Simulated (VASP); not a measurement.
```
CELL_PARAMETERS angstrom
      0.00000     2.73421     2.78889
      2.73421     0.00000     2.78889
      2.73421     2.73421     0.00000
ATOMIC_POSITIONS crystal
  Si 0.00000 0.00000 0.00000
  Si 0.25000 0.25000 0.25000
```

Calculation: PBE GGA, VASP's PBE PAW potentials (set 64) (plane waves; VASP). Run with 480 eV cut-off, 8×8×8 Γ-centred mesh, Gaussian smearing of 0.050 eV, potentials Si.

Question: Estimate the energy per atom (σ→0), pressure.

Answer: 
```yaml
energy per atom (σ→0): -5.419 eV/atom
pressure: -1.69 GPa
```

Only differences to runs with the same potentials and settings are physical.

The compound is Si in the diamond structure. This cell was strained or had an atom moved on purpose.
